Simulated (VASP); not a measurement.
The input files of a VASP run:

### INCAR
```
SYSTEM = Ga2Pt
PREC = Accurate
ENCUT = 520
EDIFF = 1E-6
NELM = 60
ALGO = Normal
LREAL = .FALSE.
LASPH = .TRUE.
ISMEAR = 1
SIGMA = 0.1
GGA = PE
LMAXMIX = 6
LWAVE = .FALSE.
LCHARG = .FALSE.
ISIF = 2
```

KPOINTS:
```
Automatic mesh
0
Gamma
7 7 7
0 0 0
```

POSCAR:
```
Ga2Pt
1
    0.0000000000     2.9679200000     2.9679200000
    2.9679200000     0.0000000000     2.9679200000
    2.9679200000     2.9679200000     0.0000000000
Ga Pt
2 1
Direct
  0.7500000000   0.7500000000   0.7500000000
  0.2500000000   0.2500000000   0.2500000000
  0.0000000000   0.0000000000   0.0000000000
```

POTCAR, in this order: Pt Ga_d (PBE.64 set). Program: vasp_std.

The resulting files:

**standard output**
```
 POSCAR found type information on POSCAR GaPt
 POSCAR found :  2 types and       3 ions
 Reading from existing POTCAR
 Reading from existing POTCAR
 WARNING: type information on POSCAR and POTCAR are incompatible
 POTCAR overwrites the type information in POSCAR
 typ   1 type information:  Ga Pt
 WARNING: type information on POSCAR and POTCAR are incompatible
 POTCAR overwrites the type information in POSCAR
 typ   2 type information:  Pt Ga
 LDA part: xc-table for (Slater+PW92), standard interpolation
 POSCAR, INCAR and KPOINTS ok, starting setup
 WAVECAR not read
 entering main loop
       N       E                     dE             d eps       ncg     rms          rms(c)
DAV:   1     0.255580017915E+03    0.25558E+03   -0.16465E+04   876   0.243E+03
DAV:   2     0.569724891432E+01   -0.24988E+03   -0.23614E+03   884   0.500E+02
DAV:   3    -0.166328324083E+02   -0.22330E+02   -0.20613E+02   932   0.113E+02
DAV:   4    -0.172320443672E+02   -0.59921E+00   -0.59709E+00   948   0.197E+01
DAV:   5    -0.172441326035E+02   -0.12088E-01   -0.12087E-01   924   0.269E+00    0.105E+01
DAV:   6    -0.165715938108E+02    0.67254E+00   -0.26960E+00   856   0.124E+01    0.481E+00
DAV:   7    -0.165319908754E+02    0.39603E-01   -0.11007E-01  1068   0.563E+00    0.279E+00
DAV:   8    -0.165186068208E+02    0.13384E-01   -0.18194E-02  1292   0.171E+00    0.266E-01
DAV:   9    -0.165181906864E+02    0.41613E-03   -0.35817E-03  1052   0.112E+00    0.615E-02
DAV:  10    -0.165181721358E+02    0.18551E-04   -0.28478E-04  1060   0.227E-01    0.180E-02
DAV:  11    -0.165181706586E+02    0.14771E-05   -0.24848E-05   852   0.561E-02    0.998E-03
DAV:  12    -0.165181716029E+02   -0.94428E-06   -0.10731E-06   596   0.997E-03
   1 F= -.16518172E+02 E0= -.16518215E+02  d E =0.130004E-03
```

File OUTCAR:
```
------------------------ aborting loop because EDIFF is reached ----------------------------------------
  FORCE on cell =-STRESS in cart. coord.  units (eV):
  Direction    XX          YY          ZZ          XY          YZ          ZX
  --------------------------------------------------------------------------------------
  Total       -1.5086494     -1.5086494     -1.5086494      0.0000000     -0.0000000      0.0000000
  in kB      -46.2287688    -46.2287688    -46.2287688      0.0000000     -0.0000000      0.0000000
  external PRESSURE =     -46.2287688 kB  Pullay stress =       0.0000000 kB
  volume of cell :       52.29
      direct lattice vectors                 reciprocal lattice vectors
     0.000000000  2.967920000  2.967920000    -0.168468153  0.168468153  0.168468153
     2.967920000  0.000000000  2.967920000     0.168468153 -0.168468153  0.168468153
     2.967920000  2.967920000  0.000000000     0.168468153  0.168468153 -0.168468153
 POSITION                                       TOTAL-FORCE (eV/Angst)
 -----------------------------------------------------------------------------------
      4.45188      4.45188      4.45188         0.000000     -0.000000      0.000000
      1.48396      1.48396      1.48396        -0.000000      0.000000     -0.000000
      0.00000      0.00000      0.00000         0.000000      0.000000     -0.000000
 -----------------------------------------------------------------------------------
    total drift:                                0.000000     -0.000000      0.000000
  FREE ENERGIE OF THE ION-ELECTRON SYSTEM (eV)
  ---------------------------------------------------
  free  energy   TOTEN  =       -16.5181716029 eV

  energy  without entropy=      -16.5183016066  energy(sigma->0) =      -16.51821494
```
(Selected blocks of OUTCAR.)

**Question.** Read the log: what went wrong, and how is it fixed?

**Answer.** The cause: POTCAR lists the elements in another order than POSCAR. The run ends without an error. Against the sound run, the pressure falls by 9.30 GPa. To mend it, use POTCAR Ga_d Pt of the PBE.64 set.

The mended run (PBE GGA, plane waves, VASP's PBE PAW potentials (set 64)) converges, and its OSZICAR ends with
```
   1 F= -.13590773E+02 E0= -.13590158E+02  d E =-.184555E-02
```

The structure comes from a computed database's Ga2Pt entry (Fm-3m); how it stands against other phases isn't given here. The cell was not relaxed at this level. The electron count is odd and the run is not spin-polarised, which forces a metal.
